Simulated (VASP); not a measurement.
Wanted: the native input for a VASP 6.6.1 run.

* Task: density of states
* Functional: r2SCAN
* Dispersion: D3(BJ)
* Potentials or basis: VASP PAW PBE potentials, release 64 (Cu, F)
* Cutoff: 520 eV
* k mesh: 11 × 11 × 8
* Occupations: tetrahedron
* Spin: no spin polarisation
* Hubbard terms: Cu d U = 3 eV
* Further INCAR settings: ALGO = Normal; EDIFF = 1e-06

The structure of CuF lies in CuF.cif:

```cif
data_CuF
_cell_length_a 2.47100655
_cell_length_b 2.47100655
_cell_length_c 3.41650139
_cell_angle_alpha 90.00000000
_cell_angle_beta 90.00000000
_cell_angle_gamma 90.00000000
_space_group_name_H-M_alt 'P4/mmm'
_space_group_name_Hall '-P 4 2'
_space_group_IT_number 123
loop_
_space_group_symop_operation_xyz
'x,y,z'
'-x,-y,-z'
'-y,x,z'
'y,-x,-z'
'-x,-y,z'
'x,y,-z'
'y,-x,z'
'-y,x,-z'
'x,-y,-z'
'-x,y,z'
'-y,-x,-z'
'y,x,z'
'-x,y,-z'
'x,-y,z'
'y,x,-z'
'-y,-x,z'
loop_
_atom_site_label
_atom_site_type_symbol
_atom_site_symmetry_multiplicity
_atom_site_Wyckoff_symbol
_atom_site_fract_x
_atom_site_fract_y
_atom_site_fract_z
_atom_site_occupancy
Cu1 Cu 1 a 0.0000000000 0.0000000000 0.0000000000 1
F1 F 1 d 0.5000000000 0.5000000000 0.5000000000 1
```

The structure of CuF lies in POSCAR:

```
Cu F 
 1.0000000000000000
     2.4710065499999998    0.0000000000000000    0.0000000000000000
     0.0000000000000000    2.4710065499999998    0.0000000000000000
     0.0000000000000000    0.0000000000000000    3.4165013900000001
 Cu  F  
   1   1
Cartesian
  0.0000000000000000  0.0000000000000000  0.0000000000000000
  1.2355032749999999  1.2355032749999999  1.7082506950000000
```

The cell was built by a generator and needn't be a form met in nature.

One way to write it, as run:

INCAR

```
SYSTEM = CuF
PREC = Accurate ; ENCUT = 520
EDIFF = 1E-6 ; ISMEAR = -5
SIGMA = 0.05 ; LREAL = .False.
LASPH = .True. ; NELM = 100
ALGO = Normal ; ISIF = 2
LWAVE = .False. ; LCHARG = .False.
LMAXMIX = 4 ; LDAU = .True.
LDAUTYPE = 2 ; LDAUL = 2 -1
LDAUU = 3 0 ; LDAUJ = 0 0
LDAUPRINT = 1 ; METAGGA = R2SCAN
LMIXTAU = .True. ; IVDW = 12
VDW_S6 = 1.0 ; VDW_S8 = 0.78981345
VDW_A1 = 0.49484001 ; VDW_A2 = 5.73083694
LORBIT = 10 ; NEDOS = 1001
```

KPOINTS

```
Automatic mesh
0
Gamma
  11 11 8
  0 0 0
```

Potentials or basis: VASP PAW PBE potentials, release 64 (Cu, F).

The run is started by

```sh
$ ase convert -i cif -o vasp CuF.cif POSCAR
$ cat potpaw_PBE.64/Cu/POTCAR potpaw_PBE.64/F/POTCAR > POTCAR
$ mpirun -np 1 vasp_std > vasp.out
```

Results of the run:

```yaml
Pressure: -5.8 GPa
Band_gap_on_the_k_mesh: none (metal or under the smearing width)
Valence_electrons_inside_the_program's_atomic_spheres: Cu 9.86; F 6.06
Dispersion_energy_per_atom: -0.119 eV
```

Caveat: the PAW data sets were made with another functional, which shifts forces and pressure a little; the run has no spin polarisation; U without spin polarisation on a metal has little footing; pairwise dispersion overbinds metals, which lowers pressure and volume; tetrahedron occupations give inexact forces and stress in metals.

It took 2.4 min on 1 thread of Intel(R) Xeon(R) Platinum 8259CL CPU @ 2.50GHz (Skylake/Cascade Lake), on a shared host, peak memory 0.16 GiB.
